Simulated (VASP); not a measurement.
# LaN (F-43m) in VASP: further runs

The runs below take LaN through single point, with PBEsol.

Program: VASP 6.6.1. These are calculated values, not measurements. Logs are shortened: lines on timing, memory, paths and dates and some standing lists are left out, and cuts for length are marked.

### Step 1. The cell of the first run

It takes space group F-43m (No. 216, cubic). Conventional cell: a = 5.589 Å, b = 5.589 Å, c = 5.589 Å, α = 90.00°, β = 90.00°, γ = 90.00°. La (site symmetry -43m) has 4 N at 2.42 Å within 3.2 Å. Within 3.2 Å of N (site symmetry -43m) lie 4 La at 2.42 Å.

### Step 2. Single point, PBEsol (21.82 Å³/atom)

INCAR reads:

```
PREC = Accurate
ENCUT = 600
EDIFF = 1E-6
ISMEAR = 0
SIGMA = 0.05
LREAL = F
LASPH = T
NELM = 200
ALGO = Normal
ISIF = 2
LWAVE = F
LCHARG = F
GGA = PS
NBANDS = 15
GGA_COMPAT = F
LMAXMIX = 6
```

KPOINTS reads:

```
Automatic mesh
0
Gamma
  10 10 10
```

POSCAR reads:

```
LaN
1.0
    0.0000000000      2.7943429701      2.7943429701
    2.7943429701      0.0000000000      2.7943429701
    2.7943429701      2.7943429701      0.0000000000
La N
1 1
Direct
    0.0000000000      0.0000000000      0.0000000000
    0.2500000000      0.2500000000      0.2500000000
```

Potentials or basis: VASP PAW PBE potentials, release 64 (La, N).

The run is started by

```bash
$ cat potpaw_PBE.64/La/POTCAR potpaw_PBE.64/N/POTCAR > POTCAR
$ mpirun -np 1 vasp_std > vasp.out
```

OUTCAR:

```text
PREC = Accurate
   ENCUT = 600
   EDIFF = 1E-6
   ISMEAR = 0
   LREAL = F
   LASPH = T
   NELM = 200
   ISIF = 2
   GGA = PS

 ion  position               nearest neighbor table
   1  0.000  0.000  0.000-   2 2.42   2 2.42   2 2.42   2 2.42
   2  0.250  0.250  0.250-   1 2.42   1 2.42   1 2.42   1 2.42

  LATTYP: Found a face centered cubic cell.
 ALAT       =     5.5886859402

  Lattice vectors:

 A1 = (   0.0000000000,   2.7943429701,   2.7943429701)
 A2 = (   2.7943429701,   0.0000000000,   2.7943429701)
 A3 = (   2.7943429701,   2.7943429701,   0.0000000000)

Analysis of symmetry for initial positions (statically):
=====================================================================
 Subroutine PRICEL returns:
 Original cell was already a primitive cell.

 Routine SETGRP: Setting up the symmetry group for a
 face centered cubic supercell.

 Subroutine GETGRP returns: Found 24 space group operations
 (whereof 24 operations were pure point group operations)
 out of a pool of 48 trial point group operations.

The static configuration has the point symmetry T_d .

Analysis of symmetry for dynamics (positions and initial velocities):
=====================================================================
 Subroutine PRICEL returns:
 Original cell was already a primitive cell.

 Routine SETGRP: Setting up the symmetry group for a
 face centered cubic supercell.

 Subroutine GETGRP returns: Found 24 space group operations
 (whereof 24 operations were pure point group operations)
 out of a pool of 48 trial point group operations.

The dynamic configuration has the point symmetry T_d .

 Subroutine INISYM returns: Found 24 space group operations
 (whereof 24 operations are pure point group operations),
 and found     1 'primitive' translations

----------------------------------------------------------------------------------------

                                     Primitive cell

  volume of cell :      43.6384

  direct lattice vectors                    reciprocal lattice vectors
     0.000000000  2.794342970  2.794342970    -0.178932939  0.178932939  0.178932939
     2.794342970  0.000000000  2.794342970     0.178932939 -0.178932939  0.178932939
     2.794342970  2.794342970  0.000000000     0.178932939  0.178932939 -0.178932939

  length of vectors
     3.951797726  3.951797726  3.951797726     0.309920941  0.309920941  0.309920941

  position of ions in fractional coordinates (direct lattice)
     0.000000000  0.000000000  0.000000000
     0.250000000  0.250000000  0.250000000

  ion indices of the primitive-cell ions
   primitive index   ion index
                 1           1
                 2           2

----------------------------------------------------------------------------------------

 KPOINTS: Automatic mesh

Automatic generation of k-mesh.
 Grid dimensions read from file:
 generate k-points for:   10   10   10

 Generating k-lattice:

  Cartesian coordinates                     Fractional coordinates (reciprocal lattice)
    -0.017893294  0.017893294  0.017893294     0.100000000  0.000000000  0.000000000
     0.017893294 -0.017893294  0.017893294     0.000000000  0.100000000  0.000000000
     0.017893294  0.017893294 -0.017893294     0.000000000  0.000000000  0.100000000

  Length of vectors
     0.030992094  0.030992094  0.030992094

  Shift w.r.t. Gamma in fractional coordinates (k-lattice)
     0.000000000  0.000000000  0.000000000

 Subroutine IBZKPT returns following result:
 ===========================================

 Found     47 irreducible k-points:

 Following reciprocal coordinates:
            Coordinates               Weight
  0.000000  0.000000  0.000000      1.000000
  0.100000  0.000000  0.000000      8.000000
  0.200000  0.000000  0.000000      8.000000
  0.300000  0.000000  0.000000      8.000000
  0.400000  0.000000  0.000000      8.000000
  0.500000  0.000000  0.000000      4.000000
[... 16 lines left out ...]
  0.300000  0.300000  0.000000      6.000000
  0.400000  0.300000  0.000000     24.000000
 [... further k-points ...]
   k-points           NKPTS =     47   k-points in BZ     NKDIM =     47   number of bands    NBANDS=     15
   number of dos      NEDOS =    301   number of ions     NIONS =      2
   total plane-waves  NPLWV =  32768
   dimension x,y,z NGX =    32 NGY =   32 NGZ =   32
   dimension x,y,z NGXF=    64 NGYF=   64 NGZF=   64
   ions per type =               1   1
   NGX,Y,Z   is equivalent  to a cutoff of  13.46, 13.46, 13.46 a.u.
   NGXF,Y,Z  is equivalent  to a cutoff of  26.92, 26.92, 26.92 a.u.
 SYSTEM =  unknown system
   PREC   = accura    normal or accurate (medium, high low for compatibility)
   ISTART =      0    job   : 0-new  1-cont  2-samecut
   ICHARG =      2    charge: 1-file 2-atom 10-const
   ISPIN  =      1    spin polarized calculation?
   LNONCOLLINEAR =      F non collinear calculations
   LSORBIT =      F    spin-orbit coupling
   LASPH  =      T    aspherical Exc in radial PAW
   ENCUT  =  600.0 eV  44.10 Ry    6.64 a.u.   7.89  7.89  7.89*2*pi/ulx,y,z
   NELM   =    200;   NELMIN=  2; NELMDL= -5     # of ELM steps
   EDIFF  = 0.1E-05   stopping-criterion for ELM
   LREAL  =      F    real-space projection
   EDIFFG = 0.1E-04   stopping-criterion for IOM
   NSW    =      0    number of steps for IOM
   IBRION =     -1    ionic relax: 0-MD 1-quasi-New 2-CG
   NFREE  =      0    steps in history (QN), initial steepest desc. (CG)
   ISIF   =      2    stress and relaxation
   ISYM   =      2    0-nonsym 1-usesym 2-fastsym
   POTIM  = 0.5000    time-step for ionic-motion
   TEBEG  =    0.0;   TEEND  =   0.0 temperature during run
   PSTRESS=    0.0 pullay stress
   NELECT =      16.0000    total number of electrons
   NUPDOWN=      -1.0000    fix difference up-down
   EMIN   =  10.00;   EMAX   =-10.00  energy-range for DOS
   EFERMI =   0.00;   METHOD = LEGACY
   ISMEAR =     0;   SIGMA  =   0.05  broadening in eV -4-tet -1-fermi 0-gaus
   EFERMI_NEDOS =   21; number of points for ismear=-14 and -15
   IALGO  =     38    algorithm
   IMIX   =      4    mixing-type and parameters
     AMIX     =   0.40;   BMIX     =  1.00
     AMIX_MAG =   1.60;   BMIX_MAG =  1.00
  volume/ion in A,a.u.               =      21.82       147.24
  Fermi-wavevector in a.u.,A,eV,Ry     =   1.171723  2.214236 18.679926  1.372936
  Thomas-Fermi vector in A             =   2.308163
   LORBIT       =      0    0 simple, 1 ext, 2 COOP (PROOUT), +10 PAW based schemes
   GGA     = PS    functional components
   LHFCALC =     F    Hartree Fock is set to
   AEXX    =    0.0000 exact exchange contribution
   IVDW    =     0    specifies the selected vdW correction
   LEPSILON=     F    determine dielectric tensor
   LRPA    =     F    only Hartree local field effects (RPA)
 non-spin polarized calculation
 Gauss-broadening in eV      SIGMA  =   0.05
  energy-cutoff  :      600.00
  volume of cell :       43.64
 maximum number of plane-waves:      1476
   NGX = 15   NGY = 15   NGZ = 15

 number of electron      16.0000001 magnetization

 Free energy of the ion-electron system (eV)
  ---------------------------------------------------
  ext. energy  EPLUGINS =         0.00000000
  ---------------------------------------------------
  free energy    TOTEN  =       -16.53782600 eV

  energy without entropy =      -16.53782600  energy(sigma->0) =      -16.53782600

 E-fermi :   6.3141     XC(G=0):  -9.8186

 val. band max:        6.0012958111   @ k =   0.5000   0.5000   0.0000
 cond. band min:       7.0791319004   @ k =   0.0000   0.0000   0.0000
 fundamental gap:      1.0778360893
 Fermi energy:         6.3141201189

 k-point     1 :       0.0000    0.0000    0.0000
  band No.  band energies     occupation
      1     -24.8153      2.00000
      2      -8.1555      2.00000
      3      -8.1555      2.00000
      4      -8.1555      2.00000
      5      -5.5416      2.00000
      6       4.0085      2.00000
      7       4.0085      2.00000
      8       4.0085      2.00000
      9       7.0791      0.00000
     10       9.9119      0.00000
     11       9.9119      0.00000
     12       9.9119      0.00000
     13      10.5372      0.00000
     14      10.5372      0.00000
     15      10.5372      0.00000

 k-point     2 :       0.1000    0.0000    0.0000
  band No.  band energies     occupation
      1     -24.8015      2.00000
      2      -8.4164      2.00000
      3      -8.1732      2.00000
      4      -8.1732      2.00000
      5      -5.3252      2.00000
      6       3.9743      2.00000
      7       4.0773      2.00000
      8       4.0773      2.00000
      9       7.4193      0.00000
     10       9.8599      0.00000
     11       9.8599      0.00000
     12       9.8792      0.00000
     13      10.4801      0.00000
     14      10.4801      0.00000
     15      10.5388      0.00000

 k-point     3 :       0.2000    0.0000    0.0000
  band No.  band energies     occupation
      1     -24.7650      2.00000
      2      -8.9580      2.00000
      3      -8.2190      2.00000
      4      -8.2190      2.00000
      5      -4.9188      2.00000
      6       4.0636      2.00000
      7       4.2474      2.00000
      8       4.2474      2.00000
      9       8.0977      0.00000
     10       9.7521      0.00000
     11       9.7521      0.00000
     12       9.8318      0.00000
     13      10.4086      0.00000
     14      10.4086      0.00000
     15      10.5428      0.00000
[... 343 lines left out ...]
 k-point    23 :       0.3000    0.3000    0.0000
  band No.  band energies     occupation
      1     -24.6872      2.00000
      2      -9.5874      2.00000
      3      -8.4654      2.00000
      4      -8.4654      2.00000
      5      -4.2841      2.00000
      6       3.4919      2.00000
      7       5.1930      2.00000
      8       5.1930      2.00000
      9       8.1044      0.00000
     10       9.2627      0.00000
     11      10.1261      0.00000
     12      10.1819      0.00000
     13      10.1819      0.00000
     14      10.5902      0.00000
     15      10.5952      0.00000

 k-point    24 :       0.4000    0.3000    0.0000
  band No.  band energies     occupation
      1     -24.6573      2.00000
      2      -9.8026      2.00000
      3      -8.5711      2.00000
      4      -8.5162      2.00000
      5      -4.1109      2.00000
      6       3.5797      2.00000
      7       5.4360      2.00000
      8       5.4372      2.00000
      9       8.1365      0.00000
     10       9.3766      0.00000
     11      10.0598      0.00000
     12      10.1930      0.00000
     13      10.2406      0.00000
     14      10.5385      0.00000
     15      10.5853      0.00000

 [... further k-points ...]

------------------------ aborting loop because EDIFF is reached ----------------------------------------

  FORCE on cell =-STRESS in cart. coord.  units (eV):
  Direction    XX          YY          ZZ          XY          YZ          ZX
  --------------------------------------------------------------------------------------
  -------------------------------------------------------------------------------------
  Total       -0.5858700     -0.5858700     -0.5858700      0.0000000     -0.0000000      0.0000000
  in kB      -21.5101158    -21.5101158    -21.5101158      0.0000000     -0.0000000      0.0000000
  external PRESSURE =     -21.5101158 kB  Pullay stress =       0.0000000 kB

 VOLUME and BASIS-vectors are now :
 -----------------------------------------------------------------------------
  energy-cutoff  :      600.00
  volume of cell :       43.64
      direct lattice vectors                 reciprocal lattice vectors
     0.000000000  2.794342970  2.794342970    -0.178932939  0.178932939  0.178932939
     2.794342970  0.000000000  2.794342970     0.178932939 -0.178932939  0.178932939
     2.794342970  2.794342970  0.000000000     0.178932939  0.178932939 -0.178932939

 POSITION                                       TOTAL-FORCE (eV/Angst)
 -----------------------------------------------------------------------------------
      0.00000      0.00000      0.00000         0.000000     -0.000000      0.000000
      1.39717      1.39717      1.39717        -0.000000      0.000000     -0.000000
 -----------------------------------------------------------------------------------
    total drift:                               -0.000000     -0.000000     -0.000000

  FREE ENERGIE OF THE ION-ELECTRON SYSTEM (eV)
  ---------------------------------------------------
  free  energy   TOTEN  =       -16.5378259963 eV

  energy  without entropy=      -16.5378259963  energy(sigma->0) =      -16.53782600
```

Run time: 60 s. Hardware: 1 thread of Intel Xeon 8481C, shared host; peak memory 0.21 GiB.

Results:

```
Free energy            : -16.5378 eV
Pressure               : -2.2 GPa
Band gap on the k mesh : 1.08 eV (least direct gap 2.19 eV)
```

Caveat: the PAW data sets were made with another functional, which shifts forces and pressure a little; spin-orbit coupling is left out, which moves the levels of the heavy elements. A k mesh can miss the band edges.

### Step 3. Single point, PBEsol (21.34 Å³/atom)

This run uses another cell than the first one, of 21.34 Å³/atom.

INCAR reads:

```
PREC = Accurate ; ENCUT = 600
EDIFF = 1E-6 ; ISMEAR = 0
SIGMA = 0.05 ; LREAL = F
LASPH = T ; NELM = 200
ALGO = Normal ; ISIF = 2
LWAVE = F ; LCHARG = F
GGA = PS ; NBANDS = 15
GGA_COMPAT = F ; LMAXMIX = 6
```

KPOINTS is that of step 2.

POSCAR reads:

```
LaN
1.0
    0.0000000000      2.7736459239      2.7736459239
    2.7736459239      0.0000000000      2.7736459239
    2.7736459239      2.7736459239      0.0000000000
La N
1 1
Direct
    0.0000000000      0.0000000000      0.0000000000
    0.2500000000      0.2500000000      0.2500000000
```

Potentials or basis: VASP PAW PBE potentials, release 64 (La, N).

The run is started by

```bash
$ cat potpaw_PBE.64/La/POTCAR potpaw_PBE.64/N/POTCAR > POTCAR
$ mpirun -np 1 vasp_std > vasp.out
```

It took 40 s on 1 thread of Intel Xeon 8481C, shared host; peak memory 0.22 GiB.

Results (log left out):

```yaml
Free_energy: -16.5443 eV
Pressure: -0.2 GPa
Band_gap_on_the_k_mesh: 1.09 eV (least direct gap 2.22 eV)
```

Levels at points of the mesh, in eV from the valence-band top:
```csv
k point,band 6,band 7,band 8,band 9,band 10,band 11
"(0.00, 0.00, 0.00)",-2.08,-2.08,-2.08,1.09,3.96,3.96
"(0.50, 0.00, 0.00)",-1.47,-1.47,-0.60,2.55,3.78,3.85
"(0.50, 0.50, 0.00)",-2.69,0.00,0.00,2.22,3.37,4.11
```

Caveat: the PAW data sets were made with another functional, which shifts forces and pressure a little; spin-orbit coupling is left out, which moves the levels of the heavy elements. A k mesh can miss the band edges.

### Step 4. Single point, PBEsol

This run uses another cell than the first one, of 22.48 Å³/atom.

INCAR reads:

```
SYSTEM = LaN
PREC     = Accurate       ! precision mode
ENCUT    = 600            ! plane-wave cutoff, eV
EDIFF    = 1E-6           ! SCF threshold, eV
ISMEAR   = 0              ! smearing method
SIGMA    = 0.05           ! smearing width, eV
LREAL    = .FALSE.        ! projectors in reciprocal space
LASPH    = .TRUE.         ! aspherical terms in the spheres
NELM     = 200            ! most SCF steps
ALGO     = Normal         ! electronic algorithm
ISIF     = 2              ! what is computed and relaxed
LWAVE    = .FALSE.        ! write WAVECAR
LCHARG   = .TRUE.         ! write CHGCAR
GGA      = PS             ! functional
LELF     = .TRUE.         ! ELF
LVHAR    = .TRUE.       
NBANDS   = 15             ! bands
GGA_COMPAT= .FALSE.      
LMAXMIX  = 6              ! l up to which the mixer works
```

KPOINTS reads:

```
regular mesh
0
G
  10 10 10
  0 0 0
```

POSCAR reads:

```
LaN
1.0
    0.0000000000      2.8220863090      2.8220863090
    2.8220863090      0.0000000000      2.8220863090
    2.8220863090      2.8220863090      0.0000000000
La N
1 1
Direct
    0.0000000000      0.0000000000      0.0000000000
    0.2500000000      0.2500000000      0.2500000000
```

The run is started by

```bash
$ cat potpaw_PBE.64/La/POTCAR potpaw_PBE.64/N/POTCAR > POTCAR
$ mpirun -np 1 vasp_std > vasp.out
```

Run time: 36 s. Hardware: 1 thread of Intel Xeon 8481C, shared host; peak memory 0.21 GiB.

It converged, with:

```
Free energy            : -16.5111 eV
Pressure               : -4.5 GPa
Band gap on the k mesh : 1.06 eV (least direct gap 2.14 eV)
```

Levels at points of the mesh, in eV from the valence-band top:
```
           k point  band 6  band 7  band 8  band 9  band 10  band 11
(0.00, 0.00, 0.00)   -1.88   -1.88   -1.88    1.06     3.83     3.83
(0.50, 0.00, 0.00)   -1.32   -1.32   -0.66    2.53     3.68     3.74
(0.50, 0.50, 0.00)   -2.49    0.00    0.00    2.14     3.31     3.96
```

Caveat: the cell stands under tension; the PAW data sets were made with another functional, which shifts forces and pressure a little; spin-orbit coupling is left out, which moves the levels of the heavy elements.

### Step 5. Overview

```csv
cell,gap on the mesh (eV),pressure (GPa)
"a = 3.952 Å, angles 60.0°, 2 atoms",1.08,-2.2
"a = 3.923 Å, angles 60.0°, 2 atoms",1.09,-0.2
"a = 3.991 Å, angles 60.0°, 2 atoms",1.06,-4.5
```

Alike in all rows: task single point; level PBEsol; potentials or basis VASP PAW PBE potentials, release 64 (La, N); no spin polarisation; k mesh 10 × 10 × 10; cutoff (eV) 600; smearing gaussian 0.05 eV.

Caveats: the PAW data sets were made with another functional, which shifts forces and pressure a little; spin-orbit coupling is left out, which moves the levels of the heavy elements; the cell stands under tension (at least some runs).

Absolute energies hang on the potentials; compare differences alone.
